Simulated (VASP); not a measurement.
Consider the following.

```yaml
crystal:
  lattice:
    - [0.00000, 3.16418, 3.16418]
    - [3.16418, 0.00000, 3.16418]
    - [3.16418, 3.16418, 0.00000]
  atoms:
    - { symbol: Mg, position: [0.25000, 0.25000, 0.25000] }
    - { symbol: Mg, position: [0.75000, 0.75000, 0.75000] }
    - { symbol: Si, position: [0.00000, 0.00000, 0.00000] }
```

Level of theory: r2SCAN meta-GGA, VASP's PBE PAW potentials (set 64) (plane waves; VASP 6.6.1). Settings: 480 eV cut-off, 6×6×6 Γ-centred mesh, Gaussian smearing of 0.050 eV, potentials Mg Si.

**Question.** Predict the energy per atom (σ→0), band gap (on the k-mesh) with the smallest direct gap where there is one.

**Answer.** 
```json
{
 "band gap (on the k-mesh)": "0.44 eV",
 "smallest direct gap (on the k-mesh)": "2.49 eV",
 "energy per atom (σ→0)": "-5.890 eV/atom"
}
```

The compound is Mg2Si in the antifluorite structure. It was relaxed first.
